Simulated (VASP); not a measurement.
Calculation: PBE GGA, VASP's PBE PAW potentials (set 64) (plane waves; VASP).

A VASP calculation is set up with these files.

**KPOINTS**
```
Automatic mesh
0
Gamma
9 9 5
0 0 0
```

### INCAR
```
SYSTEM  =  TiSe2
PREC  =  Accurate; ENCUT  =  520; LREAL  =  .FALSE.
LASPH  =  .TRUE.
EDIFF  =  1E-6; NELM  =  100; ALGO  =  Normal
LMAXMIX  =  4
ISMEAR  =  1; SIGMA  =  0.1
GGA  =  PE
IBRION  =  2; NSW  =  60; ISIF  =  3
EDIFFG  =  -0.02
LWAVE  =  .FALSE.; LCHARG  =  .FALSE.
```

### POSCAR
```
TiSe2
1.0
  1.7664051087  -3.0595034652   0.0000000000
  1.7664051087   3.0595034652   0.0000000000
  0.0000000000   0.0000000000   6.4252956397
Ti Se
1 2
Direct
  0.0000000000   0.0000000000   0.0000000000
  0.3333330000   0.6666670000   0.2413562625
  0.6666670000   0.3333330000   0.7586437375
```

POTCAR, in this order: Ti_sv Se (PBE.64 set). Program: vasp_std.

The resulting files:

### OUTCAR
```
 ion  position               nearest neighbor table
   1  0.000  0.000  0.000-   2 2.56   3 2.56   3 2.56   2 2.56   3 2.56   2 2.56
   2  0.333  0.667  0.241-   1 2.56   1 2.56   1 2.56
   3  0.667  0.333  0.759-   1 2.56   1 2.56   1 2.56
  LATTYP: Found a hexagonal cell.
 ALAT       =     3.5328102782
 C/A-ratio  =     1.8187491356
 Subroutine PRICEL returns:
 Original cell was already a primitive cell.
 Subroutine GETGRP returns: Found 12 space group operations
The static configuration has the point symmetry D_3d.
The dynamic configuration has the point symmetry D_3d.
 Subroutine INISYM returns: Found 12 space group operations
 Subroutine IBZKPT returns following result:
 Found     50 irreducible k-points:

 Following reciprocal coordinates:
            Coordinates               Weight
  0.000000  0.000000  0.000000      1.000000
  0.111111  0.000000  0.000000      6.000000
  0.222222 -0.000000  0.000000      6.000000
  0.333333  0.000000  0.000000      6.000000
  0.444444 -0.000000  0.000000      6.000000
  0.111111  0.111111  0.000000      6.000000
  0.222222  0.111111  0.000000     12.000000
...
```

### OSZICAR
```
...
   3 F= -.18206596E+02 E0= -.18206724E+02  d E =-.556075E-03
       N       E                     dE             d eps       ncg     rms          rms(c)
DAV:   1    -0.182074105697E+02   -0.81457E-03   -0.28307E-02  2000   0.167E+00    0.198E-01
DAV:   2    -0.182072168196E+02    0.19375E-03   -0.81244E-03  1792   0.789E-01    0.115E-01
DAV:   3    -0.182069343956E+02    0.28242E-03   -0.34333E-03  2096   0.384E-01    0.538E-02
DAV:   4    -0.182068899050E+02    0.44491E-04   -0.39209E-04  2096   0.170E-01    0.205E-02
DAV:   5    -0.182068944427E+02   -0.45377E-05   -0.28417E-05  2040   0.431E-02    0.100E-02
DAV:   6    -0.182068967759E+02   -0.23332E-05   -0.93859E-06  2224   0.141E-02    0.523E-03
DAV:   7    -0.182068968429E+02   -0.66972E-07   -0.70557E-07   864   0.686E-03
   4 F= -.18206897E+02 E0= -.18206993E+02  d E =-.301113E-03
       N       E                     dE             d eps       ncg     rms          rms(c)
DAV:   1    -0.182079417618E+02   -0.10450E-02   -0.50496E-02  1984   0.223E+00    0.263E-01
DAV:   2    -0.182075988861E+02    0.34288E-03   -0.14412E-02  1792   0.105E+00    0.153E-01
DAV:   3    -0.182070982302E+02    0.50066E-03   -0.60257E-03  2080   0.509E-01    0.709E-02
DAV:   4    -0.182070210443E+02    0.77186E-04   -0.69044E-04  2096   0.226E-01    0.276E-02
DAV:   5    -0.182070296420E+02   -0.85976E-05   -0.50311E-05  2040   0.572E-02    0.136E-02
DAV:   6    -0.182070341489E+02   -0.45070E-05   -0.17353E-05  2448   0.192E-02    0.698E-03
DAV:   7    -0.182070343435E+02   -0.19451E-06   -0.11729E-06   888   0.878E-03
   5 F= -.18207034E+02 E0= -.18207097E+02  d E =-.438614E-03
       N       E                     dE             d eps       ncg     rms          rms(c)
DAV:   1    -0.182092197788E+02   -0.21856E-02   -0.75987E-02  1616   0.286E+00    0.351E-01
DAV:   2    -0.182092879286E+02   -0.68150E-04   -0.46116E-02  2008   0.171E+00    0.293E-01
DAV:   3    -0.182074671625E+02    0.18208E-02   -0.17202E-02  2136   0.855E-01    0.882E-02
DAV:   4    -0.182073221324E+02    0.14503E-03   -0.11029E-03  2176   0.270E-01    0.337E-02
DAV:   5    -0.182073314586E+02   -0.93261E-05   -0.59755E-05  1904   0.688E-02    0.181E-02
DAV:   6    -0.182073373284E+02   -0.58699E-05   -0.24158E-05  2864   0.282E-02    0.662E-03
DAV:   7    -0.182073374989E+02   -0.17050E-06   -0.12231E-06  1064   0.990E-03
   6 F= -.18207337E+02 E0= -.18207390E+02  d E =-.303155E-03
       N       E                     dE             d eps       ncg     rms          rms(c)
DAV:   1    -0.182250589394E+02   -0.17722E-01   -0.68096E-01  1616   0.855E+00    0.106E+00
DAV:   2    -0.182265487895E+02   -0.14899E-02   -0.43258E-01  2016   0.522E+00    0.891E-01
DAV:   3    -0.182091712787E+02    0.17378E-01   -0.15361E-01  2136   0.257E+00    0.254E-01
DAV:   4    -0.182079356218E+02    0.12357E-02   -0.86600E-03  2144   0.752E-01    0.935E-02
DAV:   5    -0.182080317331E+02   -0.96111E-04   -0.50405E-04  1920   0.181E-01    0.546E-02
DAV:   6    -0.182080870647E+02   -0.55332E-04   -0.23634E-04  2816   0.921E-02    0.192E-02
DAV:   7    -0.182080920354E+02   -0.49706E-05   -0.12053E-05  1776   0.280E-02    0.560E-03
DAV:   8    -0.182080918122E+02    0.22321E-06   -0.27923E-06  1384   0.914E-03
   7 F= -.18208092E+02 E0= -.18208121E+02  d E =-.105747E-02
       N       E                     dE             d eps       ncg     rms          rms(c)
DAV:   1    -0.182766800784E+02   -0.68588E-01   -0.26980E+00  1616   0.170E+01    0.216E+00
DAV:   2    -0.182891924140E+02   -0.12512E-01   -0.18606E+00  2032   0.108E+01    0.181E+00
DAV:   3    -0.182128363131E+02    0.76356E-01   -0.60376E-01  2136   0.517E+00    0.470E-01
DAV:   4    -0.182084231018E+02    0.44132E-02   -0.27403E-02  2104   0.128E+00    0.164E-01
DAV:   5    -0.182087787529E+02   -0.35565E-03   -0.24041E-03  1944   0.313E-01    0.115E-01
DAV:   6    -0.182089835241E+02   -0.20477E-03   -0.12763E-03  2576   0.240E-01    0.335E-02
DAV:   7    -0.182090113894E+02   -0.27865E-04   -0.18702E-04  1992   0.975E-02    0.194E-02
DAV:   8    -0.182090055055E+02    0.58838E-05   -0.62744E-05  2400   0.487E-02    0.392E-03
DAV:   9    -0.182090055129E+02   -0.73805E-08   -0.16134E-06  1072   0.130E-02
   8 F= -.18209006E+02 E0= -.18209006E+02  d E =-.197117E-02
       N       E                     dE             d eps       ncg     rms          rms(c)
DAV:   1    -0.184790706809E+02   -0.27007E+00   -0.10577E+01  1616   0.334E+01    0.450E+00
DAV:   2    -0.186203438173E+02   -0.14127E+00   -0.88554E+00  2088   0.234E+01    0.400E+00
DAV:   3    -0.182225381382E+02    0.39781E+00   -0.24340E+00  2128   0.107E+01    0.836E-01
DAV:   4    -0.182085223765E+02    0.14016E-01   -0.99666E-02  2064   0.196E+00    0.328E-01
DAV:   5    -0.182085385168E+02   -0.16140E-04   -0.27867E-02  2392   0.102E+00    0.287E-01
DAV:   6    -0.182089952375E+02   -0.45672E-03   -0.59495E-03  2112   0.636E-01    0.484E-02
DAV:   7    -0.182091526404E+02   -0.15740E-03   -0.14550E-03  2360   0.250E-01    0.608E-02
DAV:   8    -0.182091383650E+02    0.14275E-04   -0.29429E-04  2000   0.128E-01    0.545E-03
DAV:   9    -0.182091390659E+02   -0.70093E-06   -0.73328E-06  1808   0.232E-02
   9 F= -.18209139E+02 E0= -.18209081E+02  d E =-.210472E-02
       N       E                     dE             d eps       ncg     rms          rms(c)
DAV:   1    -0.182654528486E+02   -0.56314E-01   -0.23181E+00  1616   0.156E+01    0.187E+00
DAV:   2    -0.182596927079E+02    0.57601E-02   -0.12049E+00  1960   0.873E+00    0.155E+00
DAV:   3    -0.182141488723E+02    0.45544E-01   -0.52258E-01  2120   0.465E+00    0.541E-01
DAV:   4    -0.182087838474E+02    0.53650E-02   -0.47816E-02  2264   0.176E+00    0.219E-01
DAV:   5    -0.182090539521E+02   -0.27010E-03   -0.29186E-03  1856   0.508E-01    0.936E-02
DAV:   6    -0.182092918210E+02   -0.23787E-03   -0.76375E-04  2920   0.161E-01    0.489E-02
DAV:   7    -0.182092966343E+02   -0.48133E-05   -0.11979E-04  1992   0.913E-02    0.816E-03
DAV:   8    -0.182092978055E+02   -0.11712E-05   -0.64225E-06  1800   0.222E-02    0.388E-03
DAV:   9    -0.182092977237E+02    0.81724E-07   -0.42671E-07   840   0.520E-03
  10 F= -.18209298E+02 E0= -.18209267E+02  d E =-.226338E-02
       N       E                     dE             d eps       ncg     rms          rms(c)
DAV:   1    -0.182119863041E+02   -0.26885E-02   -0.31478E-01  1600   0.568E+00    0.445E-01
DAV:   2    -0.182102294827E+02    0.17568E-02   -0.17118E-02  1648   0.105E+00    0.251E-01
DAV:   3    -0.182095082387E+02    0.72124E-03   -0.58795E-03  2096   0.690E-01    0.125E-01
DAV:   4    -0.182092051793E+02    0.30306E-03   -0.33397E-03  2064   0.358E-01    0.542E-02
DAV:   5    -0.182091859331E+02    0.19246E-04   -0.42047E-04  2432   0.134E-01    0.286E-02
DAV:   6    -0.182091886615E+02   -0.27284E-05   -0.41454E-05  2232   0.518E-02    0.981E-03
DAV:   7    -0.182091902682E+02   -0.16067E-05   -0.31710E-06  1936   0.140E-02    0.288E-03
DAV:   8    -0.182091903224E+02   -0.54193E-07   -0.73193E-07   816   0.563E-03
  11 F= -.18209190E+02 E0= -.18209180E+02  d E =0.107401E-03
       N       E                     dE             d eps       ncg     rms          rms(c)
DAV:   1    -0.182103612640E+02   -0.11710E-02   -0.10018E-01  1600   0.321E+00    0.249E-01
DAV:   2    -0.182097978429E+02    0.56342E-03   -0.54283E-03  1648   0.595E-01    0.141E-01
DAV:   3    -0.182095638274E+02    0.23402E-03   -0.18772E-03  2056   0.391E-01    0.702E-02
DAV:   4    -0.182094699013E+02    0.93926E-04   -0.10521E-03  2056   0.202E-01    0.297E-02
DAV:   5    -0.182094621285E+02    0.77729E-05   -0.13202E-04  2448   0.740E-02    0.163E-02
DAV:   6    -0.182094613974E+02    0.73102E-06   -0.13539E-05  2240   0.293E-02    0.561E-03
DAV:   7    -0.182094614253E+02   -0.27835E-07   -0.86388E-07  1056   0.784E-03
  12 F= -.18209461E+02 E0= -.18209438E+02  d E =-.163702E-03
```

### OUTCAR
```
------------------------ aborting loop because EDIFF is reached ----------------------------------------
  FORCE on cell =-STRESS in cart. coord.  units (eV):
  Direction    XX          YY          ZZ          XY          YZ          ZX
  --------------------------------------------------------------------------------------
  Total       -0.0046708     -0.0046708      0.0477981      0.0000000     -0.0000000      0.0000000
  in kB       -0.1030245     -0.1030245      1.0542950      0.0000000     -0.0000000      0.0000000
  external PRESSURE =       0.2827487 kB  Pullay stress =       0.0000000 kB
  volume of cell :       72.64
      direct lattice vectors                 reciprocal lattice vectors
     1.772639536 -3.070301812 -0.000000000     0.282065242 -0.162850440  0.000000000
     1.772639536  3.070301812 -0.000000000     0.282065242  0.162850440 -0.000000000
     0.000000000  0.000000000  6.673103369     0.000000000 -0.000000000  0.149855314
  FREE ENERGIE OF THE ION-ELECTRON SYSTEM (eV)
  ---------------------------------------------------
  free  energy   TOTEN  =       -18.2094614253 eV

  energy  without entropy=      -18.2093926125  energy(sigma->0) =      -18.20943849

 reached required accuracy - stopping structural energy minimisation
```
(Selected blocks of OUTCAR.)

**CONTCAR**
```
TiSe2
   1.00000000000000
     1.7726395364804211   -3.0703018115997054   -0.0000000000000000
     1.7726395364804211    3.0703018115997054   -0.0000000000000000
     0.0000000000000000    0.0000000000000001    6.6731033693808302
  Ti              Se
     1     2
Direct
     0.0000000000000000    0.0000000000000000    0.0000000000000000
     0.3333330000000032    0.6666669999999968    0.2315680900555238
     0.6666669999999968    0.3333330000000032    0.7684319099444763
```

Energy and stress use the plane-wave basis of the starting cell. Without a dispersion term in the relaxation, distances and binding between the weakly bound layers, chains or molecules are unreliable, and so is what depends on them.

The compound is TiSe2 in the 1T layered structure. This run relaxes it. Symmetry was kept, so distortions that lower it aren't found. The start is the result of an earlier pass.
